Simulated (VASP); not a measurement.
Given:

```
CELL_PARAMETERS angstrom
      4.20714     0.00000     0.00000
      0.00000     4.20714     0.00000
      0.00000     0.00000     4.20714
ATOMIC_POSITIONS crystal
  Cs 0.00000 0.00000 0.00000
  Br 0.50000 0.50000 0.50000
```

Level of theory: PBEsol GGA, VASP's PBE PAW potentials (set 64) (plane waves; VASP 6.6.1). Settings: 520 eV cut-off, 6×6×6 Γ-centred mesh, Gaussian smearing of 0.050 eV, potentials Cs_sv Br.

Question: The job: CsBr (CsCl type), 2 atoms, PBEsol, static run, 520 eV, 6×6×6 Γ-centred mesh. Roughly how much core time does it take on a busy server core?

Answer: About 10 core-seconds (one run on a shared machine, a rough figure). It had 20 irreducible k-points, 12 bands, up to 2016 plane waves and 13 electronic steps.

The compound is CsBr in the CsCl type structure. This cell is one point of a volume scan, at 0.97 of the reference volume.
